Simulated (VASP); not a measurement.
# zigzag W chain, bond 2.672 A: energy above the free run against moment of the cell, fitted and tested on a withheld row

System: zigzag W chain, bond 2.672 A, 2 W in the cell. Cell as run: a = 12.000, b = 12.000, c = 3.206 Å, angles 90.0, 90.0, 90.0°, 2 atoms.

Method: fixed spin moments, LDA; plane waves and PAW (VASP 6.6.1).

The table, with one value held back:

| moment of the cell (μB) | energy above the free run (meV/magnetic atom) |
| --- | --- |
| 0 | 0.0 |
| 0.34 | 2.6 |
| 0.69 | 11.9 |
| 1.03 | 30.7 |
| 1.37 | 59.0 |
| 1.71 | 88.1 |
| 2.06 | ? |
| 2.4 | 149.3 |

Q: Choose a law, fit it, and give the withheld energy above the free run (moment of the cell = 2.06 μB).

**Law.** Time reversal makes the energy at fixed moment even in the moment, so it is expanded as a Landau series in M². In symbols, E = c0 + c2 M² + c4 M⁴ + c6 M⁶, with energy above the free run in meV/magnetic atom.

**Fit.** Least squares on 7 rows gives c0 = -0.86875, c2 = 29.01, c4 = 1.7179 and c6 = -0.38712.

```csv
moment of the cell (μB),computed,fit,computed − fit
0,0.0,-0.87,0.87
0.34,2.6,2.51,0.09
0.69,11.9,13.29,-1.39
1.03,30.7,31.38,-0.68
1.37,59.0,57.07,1.93
1.71,88.1,88.97,-0.87
2.4,149.3,149.24,0.06
```

Its quadratic term is positive, which makes M = 0 a minimum of the fitted curve.

**Prediction.** At moment of the cell = 2.06 μB the law predicts 123.59 meV/magnetic atom. The computed value is 119.2 meV/magnetic atom, 4.39 below the prediction (3.6 % of it). The row lies between fitted rows, so this is an interpolation. The miss is 4.2 times the rms residual of the fit, 1.04.

So the prediction fails: the law follows the fitted rows but not this one.

Wall times in the study that this comes from, which may hold more runs than are used here (VASP, LDA, spin-polarised, W, 2 atoms, k-mesh 1×1×19, cutoff 350 eV), all on 2 MPI ranks of Intel Xeon 6975P-C (Granite Rapids), shared host:

| run | runs | wall time |
| --- | --- | --- |
| SCF and DOS | 1 | 8.6 s |
| SCF | 8 | 8.8 to 10 s each |

[Lines on the potential files, build, host, timing and source positions are cut from VASP's logs without a mark.]

[Logs are printed without paths, hosts, clocks, repeated set-up lines and the standing remarks that a program may print on its own settings, such as how far it seeks lower states.]

[Hosts, paths, dates, database ids (printed as entryN), source tags and the programs' standing remarks are cut or masked in the printed files.]

[Runs that stopped without an error message from VASP are left out.]

[In band tables of VASP the shares of atoms and orbitals are scaled to a sum of 1 inside the atoms' spheres.]
